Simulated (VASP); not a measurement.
OSZICAR of a VASP run on K2Se (space group Fm-3m):

OSZICAR:
```
       N       E                     dE             d eps       ncg     rms          rms(c)
DAV:   1     0.139274250688E+03    0.13927E+03   -0.98447E+03   320   0.107E+03
DAV:   2     0.415122046939E+00   -0.13886E+03   -0.13476E+03   352   0.328E+02
DAV:   3    -0.107234078845E+02   -0.11139E+02   -0.11121E+02   592   0.689E+01
DAV:   4    -0.109457872461E+02   -0.22238E+00   -0.22234E+00   456   0.956E+00
DAV:   5    -0.109541356313E+02   -0.83484E-02   -0.83483E-02   528   0.121E+00    0.564E+00
DAV:   6    -0.100141934500E+02    0.93994E+00   -0.25099E+00   376   0.701E+00    0.464E+00
DAV:   7    -0.991003198727E+01    0.10416E+00   -0.91402E-01   440   0.350E+00    0.310E+00
DAV:   8    -0.991799526046E+01   -0.79633E-02   -0.25607E-01   352   0.250E+00    0.109E+00
DAV:   9    -0.990278375785E+01    0.15212E-01   -0.74585E-02   352   0.104E+00    0.296E-01
DAV:  10    -0.990378525382E+01   -0.10015E-02   -0.62098E-03   464   0.377E-01    0.821E-02
DAV:  11    -0.990383800074E+01   -0.52747E-04   -0.14117E-04   448   0.563E-02    0.820E-02
DAV:  12    -0.990384204567E+01   -0.40449E-05   -0.47408E-05   400   0.595E-02    0.148E-02
DAV:  13    -0.990383803802E+01    0.40076E-05   -0.81098E-05   464   0.281E-02    0.919E-03
DAV:  14    -0.990383762260E+01    0.41542E-06   -0.10762E-05   376   0.168E-02    0.354E-03
DAV:  15    -0.990383763415E+01   -0.11552E-07   -0.30301E-07   328   0.575E-03
   1 F= -.99038376E+01 E0= -.99038376E+01  d E =-.990384E+01
       N       E                     dE             d eps       ncg     rms          rms(c)
DAV:   1    -0.990579820873E+01   -0.19606E-02   -0.47580E-02   384   0.231E+00    0.285E-01
DAV:   2    -0.990441600692E+01    0.13822E-02   -0.44402E-03   504   0.623E-01    0.120E-01
DAV:   3    -0.990399291755E+01    0.42309E-03   -0.13862E-03   600   0.316E-01    0.103E-01
DAV:   4    -0.990400982592E+01   -0.16908E-04   -0.56640E-05   448   0.552E-02    0.401E-02
DAV:   5    -0.990401068171E+01   -0.85579E-06   -0.83028E-05   616   0.524E-02    0.805E-03
DAV:   6    -0.990401057473E+01    0.10698E-06   -0.12226E-06   312   0.795E-03
   2 F= -.99040106E+01 E0= -.99040106E+01  d E =-.172941E-03
```

Problem. Which electronic solver shows in the log?

Solution. It is blocked Davidson (ALGO = Normal, or the opening steps of other solvers). The INCAR had ALGO = Normal.

Problem. Can the final energy be trusted as converged?

Solution. Self-consistency was reached. It stopped with EDIFF = 1E-6, NELM = 100, NSW = 60 and EDIFFG = -0.02 after 2 ionic steps (LDA (Ceperley-Alder, Perdew-Zunger), plane waves, VASP's LDA PAW potentials (set 64)).

The structure comes from a computed database's K2Se entry (Fm-3m); how it stands against other phases isn't given here. This run relaxes it. Symmetry was kept, so distortions that lower it aren't found. The start is the result of an earlier pass.
